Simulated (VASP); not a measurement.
These are PBEsol GGA, VASP's PBE PAW potentials (set 64) (plane waves; VASP) values and carry that method's errors.

VASP input:

File POSCAR:
```
Mo
1.0
 -1.5206918592   1.5206918592   1.5206918592
  1.5206918592  -1.5206918592   1.5206918592
  1.5206918592   1.5206918592  -1.5206918592
Mo
1
Direct
  1.0000000000   1.0000000000   1.0000000000
```

**KPOINTS**
```
Automatic mesh
0
Gamma
 17 17 17
0 0 0
```

INCAR:
```
SYSTEM = Mo
PREC = Accurate; ENCUT = 500; LREAL = F
LASPH = T
EDIFF = 1E-6; NELM = 100; ALGO = Normal
LMAXMIX = 4
ISMEAR = 1; SIGMA = 0.1
GGA = PS
IBRION = 2; NSW = 40; ISIF = 3
EDIFFG = -0.02; PSTRESS = 300
LWAVE = F; LCHARG = F
```

POTCAR, in this order: Mo_sv (PBE.64 set). Program: vasp_std.

Q: Predict the energy per atom (σ→0), band gap (on the k-mesh).

A: 
```json
{
  "energy per atom (σ→0)": "-11.668 eV/atom",
  "band gap (on the k-mesh)": "none (metal, semimetal or under 0.01 eV)"
}
```

### OSZICAR
```
...
DAV:   5    -0.123326278648E+02   -0.15106E-04   -0.15104E-04  4238   0.148E-01    0.201E+01
DAV:   6    -0.117694424258E+02    0.56319E+00   -0.90102E-01  3864   0.118E+01    0.651E+00
DAV:   7    -0.116733811908E+02    0.96061E-01   -0.23109E-01  4182   0.556E+00    0.790E-01
DAV:   8    -0.116676719720E+02    0.57092E-02   -0.40352E-03  3807   0.911E-01    0.183E-01
DAV:   9    -0.116676902146E+02   -0.18243E-04   -0.66086E-05  4238   0.110E-01    0.924E-02
DAV:  10    -0.116676974924E+02   -0.72777E-05   -0.81747E-06  3959   0.370E-02    0.863E-03
DAV:  11    -0.116676977461E+02   -0.25373E-06   -0.74206E-08  2333   0.292E-03
   1 F= -.90338278E+01 E0= -.90339278E+01  d E =-.903383E+01
```

The crystal is Mo in the bcc structure. It was relaxed first under an external pressure of 30 GPa. F and E0 in the log's last line include the PV term at this pressure, so they are enthalpies and lie above the energy per atom.
